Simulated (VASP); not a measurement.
Here is the system:

```
SnS2
1.0
    3.66609     0.00000     0.00000
   -1.83305     3.17493     0.00000
    0.00000     0.00000     5.89826
Sn S
1 2
Direct
  0.00000   0.00000   0.00000
  0.66667   0.33333   0.75193
  0.33333   0.66667   0.24807
```

The numbers are results of r2SCAN+rVV10 with spin-orbit coupling, VASP's PBE PAW potentials (set 64) (plane waves; VASP 6.6.1), not measurements. Settings: 400 eV cut-off, 6×6×4 Γ-centred mesh, Gaussian smearing of 0.050 eV, potentials Sn_d S.

The path is coarsely sampled, so an indirect gap can come out somewhat too large.

Q: Give the energies of bands 17 to 30 at the high-symmetry points, in eV from the valence-band maximum.

A: 
```tsv
band	Γ	M	K	A	L	H
17	-0.81	-4.48	-3.70	-1.94	-4.93	-4.21
18	-0.81	-4.48	-3.70	-1.94	-4.93	-4.21
19	-0.66	-2.81	-3.61	-0.88	-2.53	-4.13
20	-0.66	-2.81	-3.61	-0.88	-2.53	-4.13
21	-0.46	-2.65	-3.29	-0.75	-1.83	-3.67
22	-0.46	-2.65	-3.29	-0.75	-1.83	-3.67
23	-0.42	-1.02	-1.42	-0.33	-0.76	-0.39
24	-0.42	-1.02	-1.42	-0.33	-0.76	-0.39
25	0.00	-0.35	-1.42	-0.28	-0.68	-0.37
26	0.00	-0.35	-1.42	-0.28	-0.68	-0.37
27	2.29	1.94	2.33	3.40	1.76	3.36
28	2.29	1.94	2.33	3.40	1.76	3.36
29	4.02	4.91	7.42	4.10	5.10	5.79
30	4.02	4.91	7.42	4.10	5.10	5.79
```

The gap is indirect, 1.71 eV, from the valence maximum at Γ to the conduction minimum at L-M at 0.25.

The structure comes from a measured SnS2 entry (P-3m1) of the Crystallography Open Database, whose conditions weren't checked. It was relaxed first.
